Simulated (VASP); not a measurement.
# LuGeIr (P1) in VASP: notebook, part 2 of 3

VASP 6.6.1. Earlier steps stand in the parts before.

### 3 Single point, PBE

INCAR

```
SYSTEM = LuGeIr
PREC = Accurate
ENCUT = 520
EDIFF = 1E-6
ISMEAR = -1
SIGMA = 0.1
LREAL = .FALSE.
LASPH = .TRUE.
NELM = 100
ALGO = Normal
ISIF = 2
LWAVE = .FALSE.
LCHARG = .TRUE.
GGA = PE
LELF = .TRUE.
LVHAR = .TRUE.
NBANDS = 108
```

KPOINTS

```
Automatic mesh
0
G
  2 4 2
  0 0 0
```

POSCAR

```
LuGeIr
1.0
    6.7706410000      0.0762030000      0.1172780000
    0.0472350000      4.2303320000      0.0515970000
    0.1246860000      0.0884980000      7.3276560000
Ir Ge Lu
4 4 4
Direct
    0.1806636768      0.2391128918      0.5771426248
    0.3334920118      0.6864605477      0.0746783718
    0.6836987880      0.1947605599      0.9328829182
    0.8152972762      0.7766394360      0.4149725780
    0.7717115606      0.2399765173      0.6055834421
    0.7045163988      0.6717487511      0.1189574818
    0.3110290973      0.2313956355      0.9052553516
    0.1842039955      0.7240166861      0.4182823040
    0.4877701950      0.2364205193      0.2902795515
    1.0155573639      0.7623420010      0.8365129181
    0.0279730177      0.2425184962      0.1786437783
    0.4710142533      0.7639484075      0.6719237290
```

Potentials or basis: VASP PAW PBE potentials, release 64 (Ir, Ge_d, Lu).

Run with:

```bash
cat potpaw_PBE.64/Ir/POTCAR potpaw_PBE.64/Ge_d/POTCAR potpaw_PBE.64/Lu/POTCAR > POTCAR
mpirun -np 1 vasp_std > vasp.out
```

OUTCAR:

```text
SYSTEM = LuGeIr
   PREC = Accurate
   ENCUT = 520
   EDIFF = 1E-6
   ISMEAR = -1
   LREAL = .FALSE.
   LASPH = .TRUE.
   NELM = 100
   ISIF = 2
   GGA = PE

 ion  position               nearest neighbor table
   1  0.181  0.239  0.577-   8 2.33   8 2.50   7 2.59   5 2.77  12 2.87   9 2.91  10 2.95  12 3.11
                            10 3.12  11 3.13
   2  0.333  0.686  0.075-   7 2.33   6 2.54   7 2.60   9 2.66   8 2.69  10 2.83  11 2.90   9 3.07
                            12 3.08  11 3.19   3 3.28   3 3.36
   3  0.684  0.195  0.933-   5 2.46   6 2.47   7 2.54   6 2.57   9 2.90  10 2.94  11 3.01  12 3.09
                             2 3.28   2 3.36  12 3.37  10 3.37
   4  0.815  0.777  0.415-   6 2.38   5 2.44   8 2.50   5 2.65  12 2.95  11 2.96   9 3.07  11 3.17
                             9 3.38  10 3.42
   5  0.772  0.240  0.606-   4 2.44   3 2.46   4 2.65   1 2.77  12 2.92  12 3.01   9 3.06  10 3.09
                            10 3.32
   6  0.705  0.672  0.119-   4 2.38   3 2.47   2 2.54   3 2.57   9 2.65  11 2.85  10 2.93   9 3.05
                            11 3.34
   7  0.311  0.231  0.905-   2 2.33   3 2.54   1 2.59   2 2.60  11 2.73  12 2.82  10 2.91  12 2.99
                            10 3.02   9 3.10
   8  0.184  0.724  0.418-   1 2.33   1 2.50   4 2.50   2 2.69  12 2.75  11 2.96  11 2.98   9 3.02
                             9 3.13  10 3.24
   9  0.488  0.236  0.290-   6 2.65   2 2.66   3 2.90   1 2.91   8 3.02   6 3.05   5 3.06   4 3.07
                             2 3.07   7 3.10   8 3.13  11 3.25   4 3.38  12 3.40  12 3.62  11 3.72
  10  0.016  0.762  0.837-   2 2.83   7 2.91   6 2.93   3 2.94   1 2.95   7 3.02   5 3.09   1 3.12
                             8 3.24  11 3.27  12 3.27  11 3.30   5 3.32   3 3.37   4 3.42
  11  0.028  0.243  0.179-   7 2.73   6 2.85   2 2.90   4 2.96   8 2.96   8 2.98   3 3.01   1 3.13
                             4 3.17   2 3.19   9 3.25  10 3.27  10 3.30   6 3.34   9 3.72
  12  0.471  0.764  0.672-   8 2.75   7 2.82   1 2.87   5 2.92   4 2.95   7 2.99   5 3.01   2 3.08
                             3 3.09   1 3.11  10 3.27   3 3.37   9 3.40   9 3.62

  LATTYP: Found a triclinic cell.
 ALAT       =     8.5519134840
 B/A-ratio  =     1.1466486407
 C/A-ratio  =     0.4947325927
 COS(alpha) =     0.0026543304
 COS(beta)  =     0.5156917046
 COS(gamma) =     0.6214819018

  Lattice vectors:
[... 173 lines left out ...]
   NGX = 25   NGY = 15   NGZ = 27

 number of electron     192.0000019 magnetization

 Free energy of the ion-electron system (eV)
  ---------------------------------------------------
  ext. energy  EPLUGINS =         0.00000000
  ---------------------------------------------------
  free energy    TOTEN  =       -80.04894312 eV

  energy without entropy =      -79.84788403  energy(sigma->0) =      -79.94841358

 E-fermi :   6.5709     XC(G=0): -12.5377

 val. band max:        6.5489800112   @ k =   0.0000   0.0000   0.0000
 cond. band min:       6.5747453847   @ k =   0.5000   0.2500   0.5000
 fundamental gap:      0.0257653735
 Fermi energy:         6.5708637217

 k-point     1 :       0.0000    0.0000    0.0000
  band No.  band energies     occupation
      1     -49.3276      2.00000
      2     -49.2387      2.00000
      3     -49.2349      2.00000
      4     -49.1319      2.00000
      5     -20.2084      2.00000
      6     -20.1727      2.00000
[... 1321 lines left out ...]
    107      10.0931      0.00000
    108      10.2179      0.00000

------------------------ aborting loop because EDIFF is reached ----------------------------------------

  FORCE on cell =-STRESS in cart. coord.  units (eV):
  Direction    XX          YY          ZZ          XY          YZ          ZX
  --------------------------------------------------------------------------------------
  -------------------------------------------------------------------------------------
  Total       12.7222959     16.3263976     19.1133509     -0.8215824     -1.6677121     -0.8221876
  in kB       97.1742861    124.7028087    145.9898622     -6.2753365    -12.7381672     -6.2799587
  external PRESSURE =     122.6223190 kB  Pullay stress =       0.0000000 kB

 VOLUME and BASIS-vectors are now :
 -----------------------------------------------------------------------------
  energy-cutoff  :      520.00
  volume of cell :      209.76
      direct lattice vectors                 reciprocal lattice vectors
     6.770641000  0.076203000  0.117278000     0.147757941 -0.001619407 -0.002494663
     0.047235000  4.230332000  0.051597000    -0.002612547  0.236451526 -0.002811232
     0.124686000  0.088498000  7.327656000    -0.002346447 -0.001639033  0.136529010

 POSITION                                       TOTAL-FORCE (eV/Angst)
 -----------------------------------------------------------------------------------
      1.30647      1.07637      4.26263        -0.722275     -0.946671      0.917826
      2.29969      2.93598      0.62175         0.060675      2.776224      0.301783
      4.75460      0.95856      6.92608        -0.150119     -0.057508      0.244893
      5.60851      3.38430      3.17646         0.497305     -0.962331      1.242746
      5.31183      1.12758      4.54039         0.758450      0.958642     -0.309821
      4.81659      2.90593      0.98896         0.483328      2.100773     -1.375077
      2.22967      1.08269      6.68182         0.085449     -1.151353     -1.671846
      1.33353      3.11389      3.12399        -0.138679      1.190062     -1.787167
      3.34988      1.06300      2.19647         0.303304     -1.956434      1.753510
      0.24564      3.30017      6.17084        -1.330081     -0.515165     -1.790936
      0.22312      1.04388      1.32483        -1.305624     -0.579580      1.653224
      3.30893      3.32711      5.01828         1.458267     -0.856659      0.820865
 -----------------------------------------------------------------------------------
    total drift:                                0.003100     -0.000602     -0.000686

  FREE ENERGIE OF THE ION-ELECTRON SYSTEM (eV)
  ---------------------------------------------------
  free  energy   TOTEN  =       -80.0489431215 eV

  energy  without entropy=      -79.8478840339  energy(sigma->0) =      -79.94841358
```

OSZICAR:

```text
N       E                     dE             d eps       ncg     rms          rms(c)
DAV:   1     0.347079024495E+04    0.34708E+04   -0.56184E+04  3752   0.571E+03
DAV:   2     0.829903538939E+03   -0.26409E+04   -0.25413E+04  3184   0.159E+03
DAV:   3     0.559462928643E+02   -0.77396E+03   -0.74898E+03  2616   0.428E+02
[... 11 lines left out ...]
DAV:  15    -0.800488756608E+02   -0.98360E-04   -0.11136E-03  3192   0.364E-01    0.329E-02
DAV:  16    -0.800489061462E+02   -0.30485E-04   -0.41011E-04  3104   0.369E-01    0.212E-02
DAV:  17    -0.800489124807E+02   -0.63345E-05   -0.11355E-04  3392   0.173E-01    0.799E-03
DAV:  18    -0.800489423411E+02   -0.29860E-04   -0.29481E-04  2400   0.903E-02    0.172E-02
DAV:  19    -0.800489432578E+02   -0.91675E-06   -0.16774E-05  2072   0.463E-02    0.132E-02
DAV:  20    -0.800489431215E+02    0.13637E-06   -0.32213E-06  2208   0.248E-02
   1 F= -.80048943E+02 E0= -.79948414E+02  d E =-.201059E+00
```

Wall time 6.4 min (1 thread of Intel Xeon Platinum 8488C (Sapphire Rapids), shared host); peak memory 0.41 GiB.

What came out:

* Free energy: -80.0489 eV
* Pressure: 12.3 GPa
* Largest force: 2.793 eV/Å
* Band gap on the k mesh: zero (bands 96 and 97 overlap by 1.13 eV)

Forces in eV/Å, atoms in the order of the input:
```
Ir  -0.722 -0.947  0.918
Ir   0.061  2.776  0.302
Ir  -0.150 -0.058  0.245
Ir   0.497 -0.962  1.243
Ge   0.758  0.959 -0.310
Ge   0.483  2.101 -1.375
Ge   0.085 -1.151 -1.672
Ge  -0.139  1.190 -1.787
Lu   0.303 -1.956  1.754
Lu  -1.330 -0.515 -1.791
Lu  -1.306 -0.580  1.653
Lu   1.458 -0.857  0.821
```

Caveat: the k points lie up to 0.46 Å⁻¹ apart, too coarse for converged energies and pressures of a metal; spin-orbit coupling is left out, which moves the levels of the heavy elements; forces of over 1 eV/Å act on the atoms, so gaps and moduli don't describe the material at rest.

(Part 2 of 3 ends here.)

The gap in the log of VASP goes by the Fermi energy; the results here count the filled bands.